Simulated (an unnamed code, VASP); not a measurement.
# B7Se: VASP beside the unnamed code

```
B Se
1.0
     4.74612    0.00000    0.00000
     0.00000    4.74612    0.00000
     0.00000    0.00000    4.74612
B Se
7 1
Direct
  0.25262 0.25262 0.25262
  0.00000 0.50000 0.50000
  0.50000 0.50000 0.00000
  0.50000 0.00000 0.50000
  0.74738 0.25262 0.74738
  0.74738 0.74738 0.25262
  0.25262 0.74738 0.74738
  0.00000 0.00000 0.00000
```

Change from the starting cell: species swapped into the Si7Ge type (P-43m, No. 215).

Alike in both runs: task relaxation of cell and atoms; functional PBE; k mesh 4 × 4 × 4; occupations gaussian, width 0.1 eV; no spin polarisation.

```csv
,VASP,unnamed code
version,VASP 6.6.1,unnamed code
potentials or method,"VASP PAW PBE potentials, release 64 (B, Se)","scalar-relativistic, plane waves, PAW"
plane-wave cutoff (eV),600,420
valence electrons in the cell,27,37
```

```csv
,VASP,unnamed code,unnamed code less VASP
"gap on the k mesh at the Fermi level, each at its own relaxed structure (eV)",none,none,-
relaxed volume (Å³/atom),9.28,9.29,+0.003
relaxed cell length with the largest relative difference (Å),4.204,4.204,+0.0005
energy change over the relaxation (meV/atom),-567,-566,+0.9
```

A gap of «none» marks a metal or a gap that the smearing closes. The two sets of potentials don't hold the same shells in valence.

Caveats: the volume moved by over 15 % (VASP).

Run times:

|  | VASP | unnamed code |
| --- | --- | --- |
| wall time | not given | 37 s |
| run on | 1 core | 1 thread |
| processor | Intel Xeon Platinum 8259CL (Skylake/Cascade Lake) | AMD EPYC 7R43 (Zen 3) |
| launch command | `mpirun -np 1 vasp_std > vasp.out` | `dft run input.yaml --threads 1 --pin off --max-ram 2048MiB --backend cpu --events-out ev --progress --plain --runs-dir out` |

Each run was timed once on a host shared with other jobs, which can slow it. The unnamed code's time covers its whole relaxation, of 9 steps. The unnamed code was a development build. These times show the scale of the cost.
